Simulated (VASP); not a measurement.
# WSeS in VASP: single point with PBEsol+D4

Aim: the single point of WSeS with PBEsol+D4.

Everything below comes from runs of VASP 6.6.1. Logs are shortened: lines on timing, memory, paths and dates and some standing lists are left out, and cuts for length are marked.

## (1) Starting point

The cell holds a slab with vacuum, 3 atoms: a = 3.237 Å, b = 3.237 Å, c = 25.980 Å, α = 90.00°, β = 90.00°, γ = 120.00°.

The cell was built by a generator and needn't be a form met in nature.

## (2) Single point, PBEsol+D4

INCAR reads:

```
PREC     = Accurate       # precision mode
ENCUT    = 520            # plane-wave cutoff, eV
EDIFF    = 1E-6           # SCF threshold, eV
ISMEAR   = 0              # smearing method
SIGMA    = 0.04           # smearing width, eV
LREAL    = F              # projectors in reciprocal space
LASPH    = T              # aspherical terms in the spheres
NELM     = 100            # most SCF steps
ALGO     = Normal         # electronic algorithm
ISIF     = 2              # what is computed and relaxed
LWAVE    = F              # write WAVECAR
LCHARG   = F              # write CHGCAR
LDIPOL   = T            
IDIPOL   = 3            
DIPOL    = 0.5 0.5 0.360
GGA      = PS             # functional
IVDW     = 13             # dispersion correction
NBANDS   = 20             # bands
```

KPOINTS reads:

```
Automatic mesh
0
Gamma
  12 12 1
```

POSCAR reads:

```
WSeS
1.0
    3.2366367236      0.0000000000      0.0000000000
   -1.6183183618      2.8030096255      0.0000000000
    0.0000000000      0.0000000000     25.9800000000
S W Se
1 1 1
Direct
    0.6666666667      0.3333333333      0.2988726817
    0.3333333333      0.6666666667      0.3573999361
    0.6666666667      0.3333333333      0.4224222621
```

Potentials or basis: VASP PAW PBE potentials, release 64 (S, W_sv, Se).

Launch:

```console
$ cat potpaw_PBE.64/S/POTCAR potpaw_PBE.64/W_sv/POTCAR potpaw_PBE.64/Se/POTCAR > POTCAR
$ mpirun -np 1 vasp_std > vasp.out
```

OUTCAR:

```text
PREC = Accurate
   ENCUT = 520
   EDIFF = 1E-6
   ISMEAR = 0
   LREAL = F
   LASPH = T
   NELM = 100
   ISIF = 2
   GGA = PS
   IVDW = 13

 ion  position               nearest neighbor table
   1  0.667  0.333  0.299-   2 2.41   2 2.41   2 2.41
   2  0.333  0.667  0.357-   1 2.41   1 2.41   1 2.41   3 2.52   3 2.52   3 2.52
   3  0.667  0.333  0.422-   2 2.52   2 2.52   2 2.52

  LATTYP: Found a hexagonal cell.
 ALAT       =     3.2366367236
 C/A-ratio  =     8.0268507771

  Lattice vectors:

 A1 = (   3.2366367236,   0.0000000000,   0.0000000000)
 A2 = (  -1.6183183618,   2.8030096255,   0.0000000000)
 A3 = (   0.0000000000,   0.0000000000,  25.9800000000)

Analysis of symmetry for initial positions (statically):
=====================================================================
 Subroutine PRICEL returns:
 Original cell was already a primitive cell.

 Routine SETGRP: Setting up the symmetry group for a
 hexagonal supercell.

 Subroutine GETGRP returns: Found  6 space group operations
 (whereof  6 operations were pure point group operations)
 out of a pool of 24 trial point group operations.

The static configuration has the point symmetry C_3v.

Analysis of symmetry for dynamics (positions and initial velocities):
=====================================================================
 Subroutine PRICEL returns:
 Original cell was already a primitive cell.

 Routine SETGRP: Setting up the symmetry group for a
 hexagonal supercell.

 Subroutine GETGRP returns: Found  6 space group operations
 (whereof  6 operations were pure point group operations)
 out of a pool of 24 trial point group operations.

The dynamic configuration has the point symmetry C_3v.

 Subroutine INISYM returns: Found  6 space group operations
 (whereof  6 operations are pure point group operations),
 and found     1 'primitive' translations

----------------------------------------------------------------------------------------

                                     Primitive cell

  volume of cell :     235.6990

  direct lattice vectors                    reciprocal lattice vectors
     3.236636724  0.000000000  0.000000000     0.308962693  0.178379694  0.000000000
    -1.618318362  2.803009626  0.000000000     0.000000000  0.356759389  0.000000000
     0.000000000  0.000000000 25.980000000     0.000000000  0.000000000  0.038491147

  length of vectors
     3.236636724  3.236636724 25.980000000     0.356759389  0.356759389  0.038491147

  position of ions in fractional coordinates (direct lattice)
     0.666666667  0.333333333  0.298872682
     0.333333333  0.666666667  0.357399936
     0.666666667  0.333333333  0.422422262

  ion indices of the primitive-cell ions
   primitive index   ion index
                 1           1
                 2           2
                 3           3

----------------------------------------------------------------------------------------

 KPOINTS: Automatic mesh

Automatic generation of k-mesh.
 Grid dimensions read from file:
 generate k-points for:   12   12    1

 Generating k-lattice:

  Cartesian coordinates                     Fractional coordinates (reciprocal lattice)
     0.025746891  0.014864975  0.000000000     0.083333333 -0.000000000  0.000000000
     0.000000000  0.029729949  0.000000000     0.000000000  0.083333333  0.000000000
     0.000000000  0.000000000  0.038491147     0.000000000  0.000000000  1.000000000

  Length of vectors
     0.029729949  0.029729949  0.038491147

  Shift w.r.t. Gamma in fractional coordinates (k-lattice)
     0.000000000  0.000000000  0.000000000

 Subroutine IBZKPT returns following result:
 ===========================================

 Found     19 irreducible k-points:

 Following reciprocal coordinates:
            Coordinates               Weight
  0.000000  0.000000  0.000000      1.000000
  0.083333 -0.000000  0.000000      6.000000
  0.166667 -0.000000  0.000000      6.000000
  0.250000  0.000000  0.000000      6.000000
  0.333333  0.000000  0.000000      6.000000
  0.416667 -0.000000  0.000000      6.000000
[... 11 lines left out ...]
  0.333333  0.250000  0.000000     12.000000
  0.333333  0.333333  0.000000      2.000000
   k-points           NKPTS =     19   k-points in BZ     NKDIM =     19   number of bands    NBANDS=     20
   number of dos      NEDOS =    301   number of ions     NIONS =      3
   total plane-waves  NPLWV = 112896
   dimension x,y,z NGX =    24 NGY =   24 NGZ =  196
   dimension x,y,z NGXF=    48 NGYF=   48 NGZF=  392
   ions per type =               1   1   1
   NGX,Y,Z   is equivalent  to a cutoff of  12.33, 12.33, 12.54 a.u.
   NGXF,Y,Z  is equivalent  to a cutoff of  24.65, 24.65, 25.08 a.u.
 SYSTEM =  unknown system
   PREC   = accura    normal or accurate (medium, high low for compatibility)
   ISTART =      0    job   : 0-new  1-cont  2-samecut
   ICHARG =      2    charge: 1-file 2-atom 10-const
   ISPIN  =      1    spin polarized calculation?
   LNONCOLLINEAR =      F non collinear calculations
   LSORBIT =      F    spin-orbit coupling
   LASPH  =      T    aspherical Exc in radial PAW
   ENCUT  =  520.0 eV  38.22 Ry    6.18 a.u.   6.02  6.02 48.31*2*pi/ulx,y,z
   NELM   =    100;   NELMIN=  2; NELMDL= -5     # of ELM steps
   EDIFF  = 0.1E-05   stopping-criterion for ELM
   LREAL  =      F    real-space projection
   EDIFFG = 0.1E-04   stopping-criterion for IOM
   NSW    =      0    number of steps for IOM
   IBRION =     -1    ionic relax: 0-MD 1-quasi-New 2-CG
   NFREE  =      0    steps in history (QN), initial steepest desc. (CG)
   ISIF   =      2    stress and relaxation
   ISYM   =      2    0-nonsym 1-usesym 2-fastsym
   POTIM  = 0.5000    time-step for ionic-motion
   TEBEG  =    0.0;   TEEND  =   0.0 temperature during run
   PSTRESS=    0.0 pullay stress
   NELECT =      26.0000    total number of electrons
   NUPDOWN=      -1.0000    fix difference up-down
   EMIN   =  10.00;   EMAX   =-10.00  energy-range for DOS
   EFERMI =   0.00;   METHOD = LEGACY
   ISMEAR =     0;   SIGMA  =   0.04  broadening in eV -4-tet -1-fermi 0-gaus
   EFERMI_NEDOS =   21; number of points for ismear=-14 and -15
   IALGO  =     38    algorithm
   IMIX   =      4    mixing-type and parameters
     AMIX     =   0.40;   BMIX     =  1.00
     AMIX_MAG =   1.60;   BMIX_MAG =  1.00
  volume/ion in A,a.u.               =      78.57       530.19
  Fermi-wavevector in a.u.,A,eV,Ry     =   0.785139  1.483698  8.387226  0.616444
  Thomas-Fermi vector in A             =   1.889415
   LORBIT       =      0    0 simple, 1 ext, 2 COOP (PROOUT), +10 PAW based schemes
   GGA     = PS    functional components
   LHFCALC =     F    Hartree Fock is set to
   AEXX    =    0.0000 exact exchange contribution
   IVDW    =    13    specifies the selected vdW correction
   LEPSILON=     F    determine dielectric tensor
   LRPA    =     F    only Hartree local field effects (RPA)
 non-spin polarized calculation
 Gauss-broadening in eV      SIGMA  =   0.04
  energy-cutoff  :      520.00
  volume of cell :      235.70
 maximum number of plane-waves:      6462
   NGX = 13   NGY = 13   NGZ = 97

 dipolmoment           0.000000      0.000000      0.000016 electrons x Angstroem

 number of electron      26.0000003 magnetization

 dipolmoment           0.000000      0.000000     -0.033417 electrons x Angstroem

 Free energy of the ion-electron system (eV)
  ---------------------------------------------------
  ext. energy  EPLUGINS =         0.00000000
  ---------------------------------------------------
  free energy    TOTEN  =       -24.20614916 eV

  energy without entropy =      -24.20614916  energy(sigma->0) =      -24.20614916

 E-fermi :  -2.3550     XC(G=0):  -3.0405

 val. band max:       -2.6614639156   @ k =   0.3333   0.3333   0.0000
 cond. band min:      -0.9662257948   @ k =   0.3333   0.3333   0.0000
 fundamental gap:      1.6952381208
 Fermi energy:        -2.3550149270

 k-point     1 :       0.0000    0.0000    0.0000
  band No.  band energies     occupation
      1     -76.5783      2.00000
      2     -40.8321      2.00000
      3     -40.6904      2.00000
      4     -40.6904      2.00000
      5     -17.5025      2.00000
      6     -15.9071      2.00000
[... 12 lines left out ...]
     19       2.5578      0.00000
     20       2.8365      0.00000

 k-point     2 :       0.0833   -0.0000    0.0000
  band No.  band energies     occupation
      1     -76.5774      2.00000
      2     -40.8286      2.00000
      3     -40.7097      2.00000
      4     -40.6949      2.00000
      5     -17.3920      2.00000
      6     -15.8592      2.00000
[... 12 lines left out ...]
     19       2.8463      0.00000
     20       2.9715      0.00000

 k-point     3 :       0.1667   -0.0000    0.0000
  band No.  band energies     occupation
      1     -76.5750      2.00000
      2     -40.8188      2.00000
      3     -40.7620      2.00000
      4     -40.7071      2.00000
      5     -17.0758      2.00000
      6     -15.7232      2.00000
[... 12 lines left out ...]
     19       3.3422      0.00000
     20       3.3670      0.00000

 k-point     4 :       0.2500    0.0000    0.0000
  band No.  band energies     occupation
      1     -76.5717      2.00000
      2     -40.8328      2.00000
      3     -40.8054      2.00000
      4     -40.7238      2.00000
      5     -16.6019      2.00000
      6     -15.5231      2.00000
[... 314 lines left out ...]
 k-point    18 :       0.3333    0.2500    0.0000
  band No.  band energies     occupation
      1     -76.5639      2.00000
      2     -40.9235      2.00000
      3     -40.8384      2.00000
      4     -40.7737      2.00000
      5     -15.1897      2.00000
      6     -14.9239      2.00000
[... 12 lines left out ...]
     19       4.8294      0.00000
     20       6.2129      0.00000

 k-point    19 :       0.3333    0.3333    0.0000
  band No.  band energies     occupation
      1     -76.5635      2.00000
      2     -40.9018      2.00000
      3     -40.8719      2.00000
      4     -40.7719      2.00000
      5     -15.0986      2.00000
      6     -14.8775      2.00000
[... 12 lines left out ...]
     19       4.1550      0.00000
     20       6.5152      0.00000

------------------------ aborting loop because EDIFF is reached ----------------------------------------

 vacuum level on the upper side and lower side of the slab       (xc-potential included)        -0.334         0.319

  DFT-D4 for vdW energy calculation

  Edisp (eV):   -0.54027

  FORCE on cell =-STRESS in cart. coord.  units (eV):
  Direction    XX          YY          ZZ          XY          YZ          ZX
  --------------------------------------------------------------------------------------
  -------------------------------------------------------------------------------------
  Total      -1.22960    -1.22960     0.21927     0.00000    -0.00000     0.00000
  in kB      -8.35826    -8.35826     1.49051     0.00000    -0.00000     0.00000
  external pressure =       -5.08 kB  Pullay stress =        0.00 kB

 VOLUME and BASIS-vectors are now :
 -----------------------------------------------------------------------------
  energy-cutoff  :      520.00
  volume of cell :      235.70
      direct lattice vectors                 reciprocal lattice vectors
     3.236636724  0.000000000  0.000000000     0.308962693  0.178379694  0.000000000
    -1.618318362  2.803009626  0.000000000     0.000000000  0.356759389  0.000000000
     0.000000000  0.000000000 25.980000000     0.000000000  0.000000000  0.038491147

 POSITION                                       TOTAL-FORCE (eV/Angst)
 -----------------------------------------------------------------------------------
      1.61832      0.93434      7.76471        -0.000000      0.000000     -0.023120
     -0.00000      1.86867      9.28525         0.000000     -0.000000     -0.093157
      1.61832      0.93434     10.97453        -0.000000      0.000000      0.116278
 -----------------------------------------------------------------------------------
    total drift:                                0.000000      0.000000      0.000167

  FREE ENERGIE OF THE ION-ELECTRON SYSTEM (eV)
  ---------------------------------------------------
  free  energy   TOTEN  =       -24.7464200774 eV

  energy  without entropy=      -24.7464200774  energy(sigma->0) =      -24.74642008

 vacuum level on the upper side and lower side of the slab         2.488         3.156
```

Wall time 91 s (1 thread of Intel Xeon Platinum 8488C (Sapphire Rapids), shared host); peak memory 0.37 GiB.

Results:

* Free energy: -24.7464 eV
* Largest force: 0.116 eV/Å
* Band gap on the k mesh: 1.70 eV, direct
* Dispersion energy per atom: -0.180 eV

Forces in eV/Å, atoms in the order of the input:
```
S    0.000  0.000 -0.023
W    0.000  0.000 -0.093
Se   0.000  0.000  0.116
```

Caveat: the PAW data sets were made with another functional, which shifts forces and pressure a little; spin-orbit coupling is left out, which moves the levels of the heavy elements.
